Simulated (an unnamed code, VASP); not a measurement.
**Cross-check of TlRuO3 between VASP and the unnamed code**

Wanted: the spread between two codes on one cell, functional and k mesh. The cell is generated by rule, not measured, and may not be a known phase. The cell is taken from a series of runs on this material, whose earlier steps may have relaxed, scaled, displaced or heated it; both programs get it as it stands.

Method: plane waves, with VASP 6.6.1 beside it; PBEsol, in the unnamed code.

The structure was built from a prototype and need not be the compound's stable phase.

### 1. The structure

Symmetry: Pm-3m, No. 221, cubic system. Conventional cell: a = 4.109 Å, b = 4.109 Å, c = 4.109 Å, α = 90.00°, β = 90.00°, γ = 90.00°. Nearest to Tl lie 12 O at 2.91 Å. Nearest to Ru lie 6 O at 2.05 Å. Nearest to O lie 2 Ru at 2.05 Å. Farther neighbours and most contacts between anions are not listed.

### 2. The unnamed code: relaxation of cell and atoms, PBEsol

The unnamed code runs on its default PAW (the set named soft_2) files.

The relaxed volume is the usual yardstick between codes: in a stiff, nearly cubic crystal its relative difference is about their pressure difference at one cell divided by the bulk modulus.

input.yaml

```yaml
crystal:
  lattice:
    - [4.1085, 0.0, 0.0]
    - [0.0, 4.1085, 0.0]
    - [0.0, 0.0, 4.1085]
  atoms:
    - { symbol: Tl, position: [0.0, 0.0, 0.0] }
    - { symbol: Ru, position: [0.5, 0.5, 0.5] }
    - { symbol: O, position: [0.5, 0.5, 0.0] }
    - { symbol: O, position: [0.5, 0.0, 0.5] }
    - { symbol: O, position: [0.0, 0.5, 0.5] }
kpoints:
  mp_grid: { grid: [6, 6, 6] }
hamiltonian:
  xc: pbesol
scf:
  occupations: { method: fermi_dirac, width: 0.02 }
relax:
  f_tol: 0.01
  max_steps: 80
  cell: {}
```

Started as:

```
dft run input.yaml --threads 4 --pin off --max-ram 9216MiB --backend cpu --events-out ev --progress --plain --runs-dir out
```

Numbers of over 12 decimals in the logs are rounded to 6 here.

The log of the run:

```text
Engine: dft, x86_64-unknown-linux-gnu
Pseudopotentials: kind: paw
Pseudopotential: Tl, paw, valence charge 13, recommended cutoff 420 eV (normal), Tl.paw
Pseudopotential: Ru, paw, valence charge 16, recommended cutoff 420 eV (normal), Ru.paw
Pseudopotential: O, paw, valence charge 6, recommended cutoff 420 eV (normal), O.paw
Functional definition: PBEsol
  exchange = pbesol_x
  correlation = pbesol_c
Crystal: 5 atoms, lattice volume = 69.351 Å³
Basis set: ecut = 420 eV, 1357 PW (Γ), exchange–correlation on 60×60×60 points (8 copies of the dense FFT grid, shifted against one another)
Bands: 29, of which v1, the nominal top of the filled ones, is band 24 counted from 1 (23 counted from 0)
Symmetry: 48 space group operations
Space group: Pm-3m (ITA 221), of the structure as read, at distance tolerance 4.1e-5 Å
k-points: 20 of 216
Non-local potential: Tl, projectors of the file, l = 0: 2, l = 1: 2, l = 2: 2, l = 3: 1
Non-local potential: Ru, projectors of the file, l = 0: 3, l = 1: 2, l = 2: 2, l = 3: 1
Non-local potential: O, projectors of the file, l = 0: 2, l = 1: 2, l = 2: 1
PAW form: soft (Blöchl's): semilocal exchange-correlation on the pseudo side does not see the compensation charge
PAW frozen core: Tl, regenerated for the run's functional, and the local potential with it (the file was generated under x = pbe(κ = 0.804, μ = 0.219515), c = pbe(β = 0.066725))
PAW frozen core: Ru, regenerated for the run's functional, and the local potential with it (the file was generated under x = pbe(κ = 0.804, μ = 0.219515), c = pbe(β = 0.066725))
PAW frozen core: O, regenerated for the run's functional, and the local potential with it (the file was generated under x = pbe(κ = 0.804, μ = 0.219515), c = pbe(β = 0.066725))
PAW one-centre angular grid: Tl, 590 points (default); XC on 64 Gauss nodes
PAW one-centre angular grid: Ru, 590 points (default); XC on 64 Gauss nodes
PAW one-centre angular grid: O, 110 points (default); XC on 64 Gauss nodes
Initial density: superposition of atomic densities (neutral atoms: chi_scale 0, normalization atom), corrected by the library's trained network
Initial wavefunctions: pseudopotential atomic-orbital guess
Functional: x = pbesol(κ = 0.804, μ = 0.123457), c = pbesol(β = 0.046)
SCF iter   1: F=—  HF=-18790.367460 eV  |F-HF|=—  |Δ(HF+E_count)|=         —  Δρ=1.94e-2  dr2=2.35e-1  ethr=1.77e-3  ⟨swp⟩=6.2  Hψ=2287  notcnv=0
preconditioner: auto → Resta (q_TF=auto, 2.557 Å⁻¹)  ε∞=8.4  [insulator: Δε(μ)=0.057 eV  Ē_g=10.235 eV  σ=0.020 eV  W_gap=0.50  n_scr=18 (ndim 8)  ℏωp=27.8 eV  f_vac=0.000  D(μ)=7.06/eV (n_scr^D=80)  ε∞_Penn≈8.4]
SCF iter   2: F=—  HF=-18790.332114 eV  |F-HF|=—  |Δ(HF+E_count)|=   3.53e-2  Δρ=8.37e-3  dr2=5.02e-2  ethr=5.01e-4  ⟨swp⟩=2.0  Hψ=836  notcnv=0  defer=8
SCF iter   3: F=—  HF=-18790.324224 eV  |F-HF|=—  |Δ(HF+E_count)|=   7.89e-3  Δρ=1.12e-3  dr2=5.25e-4  ethr=1.07e-4  ⟨swp⟩=2.0  Hψ=872  notcnv=0  defer=8
SCF iter   4: F=—  HF=-18790.324235 eV  |F-HF|=—  |Δ(HF+E_count)|=   1.02e-5  Δρ=1.76e-4  dr2=2.18e-5  ethr=1.12e-6  ⟨swp⟩=2.5  Hψ=928  notcnv=0  defer=8
SCF iter   5: F=—  HF=-18790.324287 eV  |F-HF|=—  |Δ(HF+E_count)|=   5.26e-5  Δρ=3.40e-5  dr2=7.83e-7  ethr=4.63e-8  ⟨swp⟩=2.1  Hψ=797  notcnv=0  defer=8
SCF iter   6: F=-18790.324288 eV  HF=-18790.324288 eV  |F-HF|=6.56e-9  |Δ(HF+E_count)|=   3.09e-7  Δρ=7.75e-6  dr2=3.68e-8  ethr=2.13e-10  ⟨swp⟩=4.0  Hψ=2076  notcnv=0
SCF 1 converged in 6 iterations: F = -18790.324288 eV  dr2 = 3.68e-8
  greatest PAW one-centre occupation: 0.998 electrons in one spin orbital (limit 2), on the Ru atom at site 1 (counted from 0), in its partial waves of l = 0
relax step   1: F+E_penalty+E_count = -18790.32428760 eV  Δ(F+E_penalty+E_count) = +0.000e0 eV  max|allowed force component| = 1.948e-29 eV/Å  Δτ_max = 0.0000 Å  P = -20.260 GPa  Ω = 69.351 Å³  (6 SCF iters, dr2 threshold 1.00e-7 eV, accepted)
[...]
relax step   5: F+E_penalty+E_count = -18791.05061450 eV  Δ(F+E_penalty+E_count) = +1.856e-2 eV  max|allowed force component| = 6.459e-30 eV/Å  Δτ_max = 0.0000 Å  P = -0.564 GPa  Ω = 59.633 Å³  stress off target by 5.64e-1 GPa  SCF on the basis re-selected at this cell (its energy is not comparable with the rows above)  (6 SCF iters)
[...]
relax step   6: F+E_penalty+E_count = -18791.05162786 eV  Δ(F+E_penalty+E_count) = -1.013e-3 eV  max|allowed force component| = 2.809e-29 eV/Å  Δτ_max = 0.0000 Å  P = +0.011 GPa  Ω = 59.465 Å³  energy of the carried Pulay correction = +7.227e-4 eV  (6 SCF iters, dr2 threshold 5.00e-7 eV, accepted)
[...]
relax step   7: F+E_penalty+E_count = -18791.05111226 eV  Δ(F+E_penalty+E_count) = +5.156e-4 eV  max|allowed force component| = 1.118e-29 eV/Å  Δτ_max = 0.0000 Å  P = -0.001 GPa  Ω = 59.465 Å³  stress off target by 1.23e-3 GPa  SCF on the basis re-selected at this cell (its energy is not comparable with the rows above)  (8 SCF iters)
basis re-selected at this cell: Δ(F+E_penalty+E_count) = +5.156e-4 eV, ΔP = -0.012 GPa vs the last step (what re-selecting the basis moved, of the pressure what is left beyond the Pulay correction that the steps carried, after the strain that the cell walked since its last selection, with what the two solves' SCF thresholds leave and, on support functions, any second-order correction that the steps lacked; it is no m [...]
SCF converged after 8 iterations
Free energy (F): -18791.051112 eV
Harris-Foulkes:  -18791.051112 eV  (|F-HF|=0.00e0)
Internal energy: -18791.048449 eV  (E = F + TS)
E sigma→0 (E₀):  -18791.049780 eV
Entropy (-TS):   -0.002664 eV (-0.533 meV/atom)
Fermi energy:    12.634535 eV
--- Per-component energies (eV) ---
  E_band       = -124.098559
  E_kinetic    = 1364.780508
  E_local      = -3395.403508  (includes V_loc(G=0)·N_el)
  E_nonlocal   = 809.804506
  E_hartree    = 1176.979799
  E_xc         = -633.970696
  E_vxc        = -657.550293  (∫ρ·V_xc dr)
  E_paw        = -13871.842871  (= ΣΔE_a)
  E_vpaw       = -599.696436  (= ΣTr[D̂ρ^β])
  E_aug_tail   = 0.007065  (compensation charges beyond the density's cutoff)
  E_ewald      = -4241.800677
  E_core_change = 0.397425  (= ΣΔE_core)
  E_smearing   = -0.002664  (= −TS)
  E_closure    = 0.000000  (closes the sum)
  Σ components = -18791.051112   (vs F -18791.051112, Δ=0.00e0)
--- Forces (eV/Å), atoms counted from 1 ---
  atom   1  Tl    -0.00000000     0.00000000    -0.00000000
  atom   2  Ru     0.00000000    -0.00000000     0.00000000
  atom   3  O      0.00000000    -0.00000000     0.00000000
  atom   4  O      0.00000000     0.00000000     0.00000000
  atom   5  O      0.00000000     0.00000000     0.00000000
  max |Σ_I F_I| component: 2.83e-29 eV/Å
--- Stress (GPa, compression-positive) ---
       -0.001229      -0.000000       0.000000
       -0.000000      -0.001229       0.000000
        0.000000       0.000000      -0.001229
  P = ⅓ Tr σ = -0.0012 GPa (-0.012 kbar)
--- Relaxed structure (5 steps of the walk, 5 accepted, 2 SCFs on fresh bases) ---
  F+E_penalty+E_count = -18791.05111226 eV   max|allowed force component| = 1.118e-29 eV/Å   (the final SCF, on the basis selected at the relaxed cell)
  cell:  # Å, volume = 59.4654 Å³
    - [3.903205, 0, 0]
    - [0, 3.903205, 0.0]
    - [0, 0.0, 3.903205]
  atoms:
    - { symbol: Tl, position: [0, 0, 0] }
    - { symbol: Ru, position: [0.5, 0.5, 0.5] }
    - { symbol: O, position: [0.5, 0.5, 0] }
    - { symbol: O, position: [0.5, 0, 0.5] }
    - { symbol: O, position: [0, 0.5, 0.5] }
```

The job ended after 2.4 s (4 threads of AMD EPYC 9R45 (Zen 5), shared host; peak memory 0.46 GiB).

[end of part 1 of 2]

[Lines on the potential files, build, host, timing and source positions are cut from VASP's logs without a mark.]

[Logs are printed without paths, hosts, clocks, repeated set-up lines and the standing remarks that a program may print on its own settings, such as how far it seeks lower states.]

[Hosts, paths, dates, database ids (printed as entryN), source tags and the programs' standing remarks are cut or masked in the printed files.]

[VASP runs that did not converge can be left out without a line of their own.]
